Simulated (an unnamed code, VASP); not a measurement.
# Mo5N (N/Mo(100)): VASP beside the unnamed code, part 3 of 3

One calculation is typed for both programs; each brings its own data sets. How far apart do they land? Of the first pair: The structure shown is the start of the unnamed-code relaxation below; VASP solves that cell, so the two are compared at the walk's first step.

VASP 6.6.1 and the unnamed code.

So far. Step 5 (unnamed code: relaxation, PBEsol): This is the run of step 2 again, met here at its other cell. Step 7 (Differences): The forces differ by 11 meV/Å r.m.s., which is 1.9 % of the r.m.s. force of 0.603 eV/Å (both taken over all components). Where the cell holds vacuum, a pressure given here is an average over it and none of the material.

## Step 8: VASP: single point, PBE

Level of this step: PBE, no spin polarisation; plane waves and PAW (Mo_sv, N) (VASP).

With cell and atoms fixed, the geometry can't cause a difference; cores, projectors, grids and the points listed under the comparison can. This pair takes another composition, Mo20N, with 21 atoms.

INCAR reads:

```
SYSTEM = Mo20N
PREC = Accurate
ENCUT = 520
EDIFF = 1E-06
NELM = 120
ISMEAR = -1
SIGMA = 0.1
LREAL = .FALSE.
ALGO = Normal
GGA = PE
NBANDS = 176
LASPH = .TRUE.
LORBIT = 11
LWAVE = .FALSE.
LCHARG = .FALSE.
ISIF = 2
LDIPOL = .TRUE.
IDIPOL = 3
DIPOL = 0.5 0.5 0.5
LVHAR = .TRUE.
GGA_COMPAT = .FALSE.
NELMDL = -8
KPAR = 4
```

POSCAR reads:

```
Mo20N
1.0
    6.3000000000      0.0000000000      0.0000000000
    0.0000000000      6.3000000000      0.0000000000
    0.0000000000      0.0000000000     24.5534437742
Mo N
20 1
Direct
    0.0000000000      0.0000000000      0.3665473602
    0.2500000000      0.2500000000      0.4306931483
    0.9963127871      0.9963127871      0.4926687976
    0.2500000000      0.2500000000      0.5515516625
    0.0139906467      0.0139906467      0.6163140228
    0.0000000000      0.5000000000      0.3665473602
    0.2500000000      0.7500000000      0.4306931483
    0.9963127871      0.5036872129      0.4926687976
    0.2500000000      0.7500000000      0.5591848477
    0.0139906467      0.4860093533      0.6163140228
    0.5000000000      0.0000000000      0.3665473602
    0.7500000000      0.2500000000      0.4306931483
    0.5036872129      0.9963127871      0.4926687976
    0.7500000000      0.2500000000      0.5591848477
    0.4860093533      0.0139906467      0.6163140228
    0.5000000000      0.5000000000      0.3665473602
    0.7500000000      0.7500000000      0.4306931483
    0.5036872129      0.5036872129      0.4926687976
    0.7500000000      0.7500000000      0.5591022217
    0.4860093533      0.4860093533      0.6163140228
    0.2500000000      0.2500000000      0.6371612707
```

KPOINTS reads:

```
Automatic mesh
0
Gamma
5 5 1
0 0 0
```

PAW data sets: Mo_sv and N (PBE family, release 64).

Started as:

```sh
$ mpirun -np 4 vasp_std
```

Numbers of over 12 decimals in the logs are rounded to 6 here.

What it wrote:

```text
[banner, memory and clock lines left out]
running    4 mpi-ranks, on    1 nodes
[...]
|                                                                             |
|               ----> ADVICE to this user running VASP <----                  |
|                                                                             |
|     You have a (more or less) 'large supercell' and for larger cells it     |
|     might be more efficient to use real-space projection operators.         |
|     Therefore, try LREAL= Auto in the INCAR file.                           |
|     Mind: For very accurate calculation, you might also keep the            |
|     reciprocal projection scheme (i.e. LREAL=.FALSE.).                      |
|                                                                             |

 LDA part: xc-table for (Slater+PW92), standard interpolation
 POSCAR, INCAR and KPOINTS ok, starting setup
[...]
entering main loop
       N       E                     dE             d eps       ncg     rms          rms(c)
DAV:   1     0.309255793011E+04    0.30926E+04   -0.17847E+05  2640   0.145E+03
DAV:   2    -0.106451164246E+03   -0.31990E+04   -0.31126E+04  2416   0.443E+02
DAV:   3    -0.229241152837E+03   -0.12279E+03   -0.11763E+03  2736   0.761E+01
DAV:   4    -0.234923381345E+03   -0.56822E+01   -0.55163E+01  2776   0.117E+01
[...]
DAV:  34    -0.212999983153E+03   -0.19069E-04   -0.44561E-06  1712   0.343E-03    0.308E-03
DAV:  35    -0.212999987302E+03   -0.41494E-05   -0.41301E-07  1656   0.141E-03    0.238E-03
DAV:  36    -0.212999997549E+03   -0.10246E-04   -0.84671E-07  1520   0.152E-03    0.154E-03
   1 F= -.21300001E+03 E0= -.21261680E+03  d E =-.766430E+00
```

Parts of OUTCAR (step 8):

```text
  Total      -15.9407188    -15.9407188      3.8114732     -0.0000000      0.0000000      0.0000000
  in kB      -26.2074623    -26.2074623      6.2662821     -0.0000000      0.0000000      0.0000000
  external PRESSURE =     -15.3828808 kB  Pullay stress =       0.0000000 kB

 POSITION                                       TOTAL-FORCE (eV/Angst)
 -----------------------------------------------------------------------------------
      0.00000      0.00000      9.00000         0.042492      0.042492      0.994111
      1.57500      1.57500     10.57500         0.000000     -0.000000     -1.703845
      6.27677      6.27677     12.09672         0.001764      0.001764      0.008646
      1.57500      1.57500     13.54249        -0.000000     -0.000000     -0.143688
      0.08814      0.08814     15.13263        -0.160478     -0.160478      0.442440
      0.00000      3.15000      9.00000         0.042492     -0.042492      0.994111
      1.57500      4.72500     10.57500         0.000000     -0.000000     -1.329663
      6.27677      3.17323     12.09672         0.001764     -0.001764      0.008646
      1.57500      4.72500     13.72991        -0.000000     -0.000000      0.026387
      0.08814      3.06186     15.13263        -0.160478      0.160478      0.442440
      3.15000      0.00000      9.00000        -0.042492      0.042492      0.994111
      4.72500      1.57500     10.57500         0.000000     -0.000000     -1.329663
      3.17323      6.27677     12.09672        -0.001764      0.001764      0.008646
      4.72500      1.57500     13.72991        -0.000000     -0.000000      0.026387
[...]
-----------------------------------------------------------------------------------
    total drift:                                0.000000     -0.000000     -0.001650

  FREE ENERGIE OF THE ION-ELECTRON SYSTEM (eV)
  ---------------------------------------------------
  free  energy   TOTEN  =      -213.0000143043 eV

  energy  without entropy=     -212.2335842414  energy(sigma->0) =     -212.61679927

[... 3 further parts left out ...]
[key lines of the parts left out:]
E-fermi :   1.4809
```

## Step 9: unnamed code: single point, PBE

The same cell, functional, mesh and smearing now go to the unnamed code, which takes its cutoff from its data sets.

The cell is taken from a series of runs on this material, whose earlier steps may have relaxed, scaled, displaced or heated it; both programs get it as it stands.

input.yaml reads:

```yaml
crystal:
  lattice:
    - [6.3, 0.0, 0.0]
    - [0.0, 6.3, 0.0]
    - [0.0, 0.0, 24.5534437742]
  atoms:
    - { symbol: Mo, position: [0.0, 0.0, 0.3665473602] }
    - { symbol: Mo, position: [0.25, 0.25, 0.4306931483] }
    - { symbol: Mo, position: [-0.0036872129, -0.0036872129, 0.4926687976] }
    - { symbol: Mo, position: [0.25, 0.25, 0.5515516625] }
    - { symbol: Mo, position: [0.0139906467, 0.0139906467, 0.6163140228] }
    - { symbol: Mo, position: [0.0, 0.5, 0.3665473602] }
    - { symbol: Mo, position: [0.25, 0.75, 0.4306931483] }
    - { symbol: Mo, position: [-0.0036872129, 0.5036872129, 0.4926687976] }
    - { symbol: Mo, position: [0.25, 0.75, 0.5591848477] }
    - { symbol: Mo, position: [0.0139906467, 0.4860093533, 0.6163140228] }
    - { symbol: Mo, position: [0.5, 0.0, 0.3665473602] }
    - { symbol: Mo, position: [0.75, 0.25, 0.4306931483] }
    - { symbol: Mo, position: [0.5036872129, -0.0036872129, 0.4926687976] }
    - { symbol: Mo, position: [0.75, 0.25, 0.5591848477] }
    - { symbol: Mo, position: [0.4860093533, 0.0139906467, 0.6163140228] }
    - { symbol: Mo, position: [0.5, 0.5, 0.3665473602] }
    - { symbol: Mo, position: [0.75, 0.75, 0.4306931483] }
    - { symbol: Mo, position: [0.5036872129, 0.5036872129, 0.4926687976] }
    - { symbol: Mo, position: [0.75, 0.75, 0.5591022217] }
    - { symbol: Mo, position: [0.4860093533, 0.4860093533, 0.6163140228] }
    - { symbol: "N", position: [0.25, 0.25, 0.6371612707] }
kpoints:
  mp_grid: { grid: [5, 5, 1] }
hamiltonian:
  xc: pbe
scf:
  occupations: { method: fermi_dirac, width: 0.1 }
  convergence: { dr2_threshold: 1.0e-08 }
efield:
  axis: 3
  dipole_correction: true
  ramp_position: 0.97
  ramp_width: 0.06
output:
  write_potential: true
  write_density: true
  volumetric_format: npy
```

Started as:

```sh
$ dft run input.yaml --threads 4 --pin off --max-ram 12288MiB --backend cpu --events-out ev --progress --plain --runs-dir out
```

What it wrote:

```text
[...]
Crystal: 21 atoms, lattice volume = 974.526 Å³
Basis set: ecut = 420 eV, 19079 PW (Γ)
Bands: 171, of which v1, the nominal top of the filled ones, is band 143 counted from 1 (142 counted from 0)
Symmetry: 8 space group operations
[...]
k-points: 6 of 25
[...]
k-point 0: bands = [... 139 lower, 4.0480, 4.0480, 4.1674, 4.2075, 4.5433, 4.5438, 4.5438, 4.9806, ... 24 higher]
  k-point 1: bands = [... 139 lower, 4.1137, 4.2076, 4.2424, 4.3501, 4.4856, 4.5109, 4.6068, 4.6438, ... 24 higher]
  k-point 2: bands = [... 139 lower, 4.0143, 4.1231, 4.2902, 4.4097, 4.4452, 4.5687, 4.6441, 4.6531, ... 24 higher]
  k-point 5: bands = [... 139 lower, 3.9229, 3.9451, 4.0551, 4.0842, 4.1798, 4.1893, 4.2115, 4.2667, ... 24 higher]
[key lines of the parts left out:]
SCF converged after 11 iterations
Free energy (F): -99490.226364 eV
Fermi energy:    4.235306 eV
Dipole field:    D = 0.001899 V/Å  (p = 0.010225 e·Å, saw-weighted, corrected)
Work function:   Φ+ = 3.9395 eV   Φ− = 3.9861 eV
```

The job ended after 48 s (4 threads of Arm Neoverse V2, shared host; peak memory 3.4 GiB).

## Step 10: Differences

The two programs side by side:

```csv
quantity,unnamed code,VASP,difference
"work function, lower of the two faces (eV)",3.94,3.94,0.00
"work function, higher of the two faces (eV)",3.99,3.99,0.00
```

Where the cell holds vacuum, a pressure given here is an average over it and none of the material.

## Step 11: Outcome

| Item | Value |
| --- | --- |
| r.m.s. force difference (single point, PBEsol, start cell, pair 1) | 1.4 % of the r.m.s. force |
| r.m.s. force difference (single point, PBEsol, relaxed atoms in a fixed cell, pair 2) | 1.9 % of the r.m.s. force |
| difference in work function, lower of the two faces (single point, PBE) | 0.0014 eV |

The r.m.s. force difference is 1.9 % of the r.m.s. force (single point, PBEsol, relaxed atoms in a fixed cell, pair 2), within the 3 % picked in this series as the mark of a large difference. 1 further pair of this series is not shown here. Such differences can come from data sets, numerical settings and the points named under the comparisons, not from the functional's error against experiment.

[Lines on the potential files, build, host, timing and source positions are cut from VASP's logs without a mark.]

[Logs are printed without paths, hosts, clocks, repeated set-up lines and the standing remarks that a program may print on its own settings, such as how far it seeks lower states.]

[Hosts, paths, dates, database ids (printed as entryN), source tags and the programs' standing remarks are cut or masked in the printed files.]

[VASP runs that did not converge can be left out without a line of their own.]
